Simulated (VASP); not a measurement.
Level of theory: r2SCAN meta-GGA, VASP's PBE PAW potentials (set 64) (plane waves; VASP).

VASP input:

File KPOINTS:
```
Automatic
0
gamma
  8 8 4
0 0 0
```

INCAR:
```
NEDOS=1001   ! DOS grid
NELM=100
CSHIFT=0.1
LOPTICS=T
ALGO=Normal   ! blocked Davidson
METAGGA=R2SCAN
NBANDS=51
EDIFF=1E-7   ! SCF stop (eV)
LCHARG=F
ENCUT=400   ! plane-wave cut-off (eV)
ISMEAR=0   ! Gaussian
LPEAD=T
LASPH=T   ! aspherical one-centre terms
LWAVE=F
SIGMA=0.01   ! width (eV)
LREAL=F   ! projection in real space or not
LMIXTAU=T
PREC=Accurate
SYSTEM=CdI2
LMAXMIX=4   ! l cut-off of mixed one-centre charges
```

### POSCAR
```
CdI2
1.0
  2.1428263400  -3.7114843900   0.0000000000
  2.1428263400   3.7114843900   0.0000000000
  0.0000000000   0.0000000000   7.0640959908
Cd I
1 2
Cart
  0.0000000000   0.0000000000   0.0000000000
  2.1428263400   1.2371639377   1.7161272403
  2.1428263400  -1.2371639377   5.3479687505
```

POTCAR, in this order: Cd I (PBE.64 set). Program: vasp_std.

Problem. Predict the energy per atom (σ→0).

Solution. 
```yaml
energy per atom (σ→0): -23.788 eV/atom
```

### OSZICAR
```
...
DAV:  22    -0.713653135617E+02    0.24308E-06   -0.11200E-07  3951   0.148E-03    0.146E-03
DAV:  23    -0.713653134256E+02    0.13610E-06   -0.47143E-08  3659   0.799E-04    0.455E-04
DAV:  24    -0.713653131563E+02    0.26927E-06   -0.79583E-08  3477   0.112E-03    0.168E-04
DAV:  25    -0.713653134420E+02   -0.28570E-06   -0.12529E-08  2364   0.497E-04    0.279E-04
DAV:  26    -0.713653133283E+02    0.11374E-06   -0.24232E-09  2019   0.222E-04    0.164E-04
DAV:  27    -0.713653133834E+02   -0.55193E-07   -0.30225E-09  2010   0.208E-04
   1 F= -.71365313E+02 E0= -.71365313E+02  d E =-.311036E-30
 imaginary and real dielectric function
```

The compound is CdI2 in the 1T layered structure. It was relaxed first, which changed the volume by +5 %.
